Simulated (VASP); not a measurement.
These are PBE GGA with D4 dispersion, VASP's PBE PAW potentials (set 64) (plane waves; VASP) values and carry that method's errors.

VASP input:

### KPOINTS
```
Automatic mesh
0
Gamma
7 7 7
0 0 0
```

### POSCAR
```
Li2S
1
    0.0000000000     2.8472988571     2.8472988571
    2.8472988571     0.0000000000     2.8472988571
    2.8472988571     2.8472988571     0.0000000000
Li S
2 1
Direct
  0.2500000000   0.2500000000   0.2500000000
  0.7500000000   0.7500000000   0.7500000000
  0.0000000000   0.0000000000   0.0000000000
```

INCAR:
```
ALGO = Normal
EDIFF = 1E-7
ENCUT = 520
GGA = PE
ISIF = 2
ISMEAR = 0
IVDW = 13
LASPH = T
LCHARG = F
LREAL = F
LWAVE = F
NELM = 100
PREC = Accurate
SIGMA = 0.05
SYSTEM = Li2S
```

POTCAR, in this order: Li_sv S (PBE.64 set). Program: vasp_std.

Output of the run:

File OSZICAR:
```
       N       E                     dE             d eps       ncg     rms          rms(c)
DAV:   1     0.388028574236E+02    0.38803E+02   -0.57396E+03   400   0.118E+03
DAV:   2    -0.609056732807E+01   -0.44893E+02   -0.43033E+02   498   0.194E+02
DAV:   3    -0.120084723177E+02   -0.59179E+01   -0.59006E+01   714   0.572E+01
DAV:   4    -0.122927821122E+02   -0.28431E+00   -0.28404E+00   566   0.139E+01
DAV:   5    -0.122991916374E+02   -0.64095E-02   -0.64088E-02   648   0.188E+00    0.387E+00
DAV:   6    -0.119994845090E+02    0.29971E+00   -0.67189E-01   426   0.370E+00    0.295E+00
DAV:   7    -0.119848491191E+02    0.14635E-01   -0.19608E-01   548   0.220E+00    0.178E+00
DAV:   8    -0.119958686570E+02   -0.11020E-01   -0.33569E-02   516   0.128E+00    0.561E-01
DAV:   9    -0.119951516864E+02    0.71697E-03   -0.24251E-03   524   0.285E-01    0.213E-01
DAV:  10    -0.119957658351E+02   -0.61415E-03   -0.14499E-03   434   0.235E-01    0.123E-01
DAV:  11    -0.119957557630E+02    0.10072E-04   -0.81684E-05   580   0.671E-02    0.338E-02
DAV:  12    -0.119957621771E+02   -0.64141E-05   -0.10085E-05   454   0.237E-02    0.313E-03
DAV:  13    -0.119957618231E+02    0.35405E-06   -0.20523E-06   614   0.942E-03    0.671E-03
DAV:  14    -0.119957616307E+02    0.19244E-06   -0.21041E-07   430   0.400E-03    0.123E-03
DAV:  15    -0.119957617000E+02   -0.69341E-07   -0.34968E-08   254   0.203E-03
   1 F= -.12324719E+02 E0= -.12324719E+02  d E =-.360598E-23
```

OUTCAR:
```
------------------------ aborting loop because EDIFF is reached ----------------------------------------
  Edisp (eV):   -0.32896
  FORCE on cell =-STRESS in cart. coord.  units (eV):
  Direction    XX          YY          ZZ          XY          YZ          ZX
  --------------------------------------------------------------------------------------
  Total      -0.34983    -0.34983    -0.34983    -0.00000     0.00000     0.00000
  in kB     -12.14057   -12.14057   -12.14057    -0.00000     0.00000     0.00000
  external pressure =      -12.14 kB  Pullay stress =        0.00 kB
  volume of cell :       46.17
      direct lattice vectors                 reciprocal lattice vectors
     0.000000000  2.847298857  2.847298857    -0.175605030  0.175605030  0.175605030
     2.847298857  0.000000000  2.847298857     0.175605030 -0.175605030  0.175605030
     2.847298857  2.847298857  0.000000000     0.175605030  0.175605030 -0.175605030
 POSITION                                       TOTAL-FORCE (eV/Angst)
 -----------------------------------------------------------------------------------
      1.42365      1.42365      1.42365         0.000000     -0.000000      0.000000
      4.27095      4.27095      4.27095        -0.000000      0.000000     -0.000000
      0.00000      0.00000      0.00000         0.000000     -0.000000     -0.000000
 -----------------------------------------------------------------------------------
    total drift:                                0.000000     -0.000000      0.000000
  FREE ENERGIE OF THE ION-ELECTRON SYSTEM (eV)
  ---------------------------------------------------
  free  energy   TOTEN  =       -12.3247192172 eV

  energy  without entropy=      -12.3247192172  energy(sigma->0) =      -12.32471922
```
(Selected blocks of OUTCAR.)

The compound is Li2S in the antifluorite structure. This cell is one point of a volume scan, at 1.03 of the reference volume.
